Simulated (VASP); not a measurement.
All values below come from vdW-DF-cx, VASP's PBE PAW potentials (set 64) (plane waves; VASP).

VASP input:

INCAR:
```
# general
SYSTEM   = PbI2
PREC     = Accurate
ENCUT    = 520
LREAL    = .False.
LASPH    = .True.

# electronic loop
EDIFF    = 1E-7
NELM     = 100
ALGO     = Normal
LMAXMIX  = 4

# smearing
ISMEAR   = -5

# functional
GGA      = CX
LUSE_VDW = .True.
AGGAC    = 0.0

# ions
ISIF     = 2

# output
LWAVE    = .False.
LCHARG   = .True.
LORBIT   = 11
NEDOS    = 601

# other
LEFG     = .True.
```

POSCAR:
```
PbI2
4.5328050
  0.4999999516  -0.8660253543   0.0000000000
  0.4999999516   0.8660253543   0.0000000000
  0.0000000000   0.0000000000   1.5499151168
Pb I
1 2
Cartesian
  0.0000000000   0.0000000000   0.0000000000
  0.4999999516   0.2886756955   0.4169693210
  0.4999999516  -0.2886756955   1.1329457958
```

KPOINTS:
```
Regular mesh
0
G
  6 6 4
0 0 0
```

POTCAR, in this order: Pb_d I (PBE.64 set). Program: vasp_std.

The resulting files:

OUTCAR:
```
 ion  position               nearest neighbor table
   1  0.000  0.000  0.000-   2 3.23   3 3.23   3 3.23   2 3.23   3 3.23   2 3.23
   2  0.333  0.667  0.269-   1 3.23   1 3.23   1 3.23
   3  0.667  0.333  0.731-   1 3.23   1 3.23   1 3.23
  LATTYP: Found a hexagonal cell.
 ALAT       =     4.5328046962
 C/A-ratio  =     1.5499152206
 Subroutine PRICEL returns:
 Original cell was already a primitive cell.
 Subroutine GETGRP returns: Found 12 space group operations
The static configuration has the point symmetry D_3d.
The dynamic configuration has the point symmetry D_3d.
 Subroutine INISYM returns: Found 12 space group operations
 Subroutine IBZKPT returns following result:
 Found     24 irreducible k-points:

 Following reciprocal coordinates:
            Coordinates               Weight
  0.000000  0.000000  0.000000      1.000000
  0.166667  0.000000  0.000000      6.000000
  0.333333  0.000000  0.000000      6.000000
  0.500000 -0.000000  0.000000      3.000000
  0.166667  0.166667  0.000000      6.000000
  0.333333  0.166667  0.000000     12.000000
  0.333333  0.333333  0.000000      2.000000
  0.000000  0.000000  0.250000      2.000000
  0.166667  0.000000  0.250000      6.000000
  0.000000  0.166667  0.250000      6.000000
  0.333333  0.000000  0.250000      6.000000
  0.000000  0.333333  0.250000      6.000000
  0.500000 -0.000000  0.250000      6.000000
  0.166667  0.166667  0.250000     12.000000
  0.333333  0.166667  0.250000     12.000000
 -0.166667  0.500000  0.250000     12.000000
  0.333333  0.333333  0.250000      4.000000
  0.000000  0.000000  0.500000      1.000000
  0.166667  0.000000  0.500000      6.000000
  0.333333  0.000000  0.500000      6.000000
  0.500000 -0.000000  0.500000      3.000000
  0.166667  0.166667  0.500000      6.000000
  0.333333  0.166667  0.500000     12.000000
  0.333333  0.333333  0.500000      2.000000
   k-points           NKPTS =     24   k-points in BZ     NKDIM =     24   number of bands    NBANDS=     18
   number of dos      NEDOS =    601   number of ions     NIONS =      3
   total plane-waves  NPLWV =  69984
   dimension x,y,z NGX =    36 NGY =   36 NGZ =   54
   dimension x,y,z NGXF=    72 NGYF=   72 NGZF=  108
   ions per type =               1   2
   PREC   = accura    normal or accurate (medium, high low for compatibility)
   ISTART =      0    job   : 0-new  1-cont  2-samecut
   ICHARG =      2    charge: 1-file 2-atom 10-const
   ISPIN  =      1    spin polarized calculation?
   LNONCOLLINEAR =      F non collinear calculations
   LSORBIT =      F    spin-orbit coupling
   INIWAV =      1    electr: 0-lowe 1-rand  2-diag
   ENCUT  =  520.0 eV  38.22 Ry    6.18 a.u.   8.43  8.43 13.06*2*pi/ulx,y,z
   NELM   =    100;   NELMIN=  2; NELMDL= -5     # of ELM steps
   EDIFF  = 0.1E-06   stopping-criterion for ELM
   LREAL  =      F    real-space projection
   NLSPLINE    = F    spline interpolate recip. space projectors
   LMAXMIX     =    4 max onsite mixed and CHGCAR
   VOSKOWN=      0    Vosko Wilk Nusair interpolation
   EDIFFG = 0.1E-05   stopping-criterion for IOM
   NSW    =      0    number of steps for IOM
   NBLOCK =      1;   KBLOCK =      1    inner block; outer block
   IBRION =     -1    ionic relax: 0-MD 1-quasi-New 2-CG
   NFREE  =      0    steps in history (QN), initial steepest desc. (CG)
   ISIF   =      2    stress and relaxation
   ISYM   =      2    0-nonsym 1-usesym 2-fastsym
   TEIN   =    0.0    initial temperature
   TEBEG  =    0.0;   TEEND  =   0.0 temperature during run
   SMASS  =  -3.00    Nose mass-parameter (am)
   PSTRESS=    0.0 pullay stress
   NELECT =      28.0000    total number of electrons
   EFERMI =   0.00;   METHOD = LEGACY
...
```

OSZICAR:
```
       N       E                     dE             d eps       ncg     rms          rms(c)
DAV:   1     0.242243580994E+03    0.24224E+03   -0.11952E+04   864   0.138E+03
DAV:   2     0.200749709633E+02   -0.22217E+03   -0.21748E+03  1020   0.328E+02
DAV:   3    -0.101775636861E+01   -0.21093E+02   -0.20905E+02  1092   0.106E+02
DAV:   4    -0.178370490898E+01   -0.76595E+00   -0.76450E+00  1148   0.252E+01
DAV:   5    -0.180130887402E+01   -0.17604E-01   -0.17602E-01  1070   0.320E+00    0.353E+00
DAV:   6    -0.163567115127E+01    0.16564E+00   -0.44810E-01  1098   0.485E+00    0.234E+00
DAV:   7    -0.163442714129E+01    0.12440E-02   -0.16363E-01  1052   0.215E+00    0.994E-01
DAV:   8    -0.163676161691E+01   -0.23345E-02   -0.21083E-02   898   0.139E+00    0.210E-01
DAV:   9    -0.163696585712E+01   -0.20424E-03   -0.26246E-03   946   0.416E-01    0.890E-02
DAV:  10    -0.163712026205E+01   -0.15440E-03   -0.36854E-04   896   0.156E-01    0.275E-02
DAV:  11    -0.163714278118E+01   -0.22519E-04   -0.43928E-05  1020   0.431E-02    0.107E-02
DAV:  12    -0.163714545131E+01   -0.26701E-05   -0.94060E-06   942   0.199E-02    0.375E-03
DAV:  13    -0.163714563779E+01   -0.18649E-06   -0.77793E-07  1048   0.559E-03    0.168E-03
DAV:  14    -0.163714575092E+01   -0.11313E-06   -0.31783E-07   692   0.374E-03    0.796E-04
DAV:  15    -0.163714581272E+01   -0.61797E-07   -0.35225E-08   538   0.125E-03
   1 F= -.16371458E+01 E0= -.16371458E+01  d E =0.000000E+00
```

**OUTCAR**
```
------------------------ aborting loop because EDIFF is reached ----------------------------------------
  FORCE on cell =-STRESS in cart. coord.  units (eV):
  Direction    XX          YY          ZZ          XY          YZ          ZX
  --------------------------------------------------------------------------------------
  Total       -0.0264740     -0.0264740      0.0112668     -0.0000000      0.0000000      0.0000000
  in kB       -0.3393058     -0.3393059      0.1444019     -0.0000000      0.0000000      0.0000000
  external PRESSURE =      -0.1780699 kB  Pullay stress =       0.0000000 kB
  volume of cell :      125.01
      direct lattice vectors                 reciprocal lattice vectors
     2.266402281 -3.925524056  0.000000000     0.220613968 -0.127371529  0.000000000
     2.266402281  3.925524056  0.000000000     0.220613968  0.127371529  0.000000000
     0.000000000  0.000000000  7.025462991     0.000000000  0.000000000  0.142339373
  FREE ENERGIE OF THE ION-ELECTRON SYSTEM (eV)
  ---------------------------------------------------
  free  energy   TOTEN  =        -1.6371458127 eV

  energy  without entropy=       -1.6371458127  energy(sigma->0) =       -1.63714581

 total charge

# of ion       s       p       d       tot
------------------------------------------
    1        1.489   0.496   9.836  11.822
    2        1.516   2.752   0.011   4.280
    3        1.516   2.752   0.011   4.280
--------------------------------------------------
tot          4.521   6.001   9.859  20.381

 Electric field gradients after diagonalization (V/A^2)
 (convention: |V_zz| > |V_xx| > |V_yy|)
----------------------------------------------------------------------
 ion       V_xx      V_yy      V_zz     asymmetry (V_yy - V_xx)/ V_zz
----------------------------------------------------------------------
   1      -6.408    -6.406    12.814       0.000
   2     -11.230   -11.229    22.459       0.000
   3     -11.230   -11.229    22.459       0.000
```
(Selected blocks of OUTCAR.)

The compound is PbI2 in the 1T layered structure. It was relaxed first.
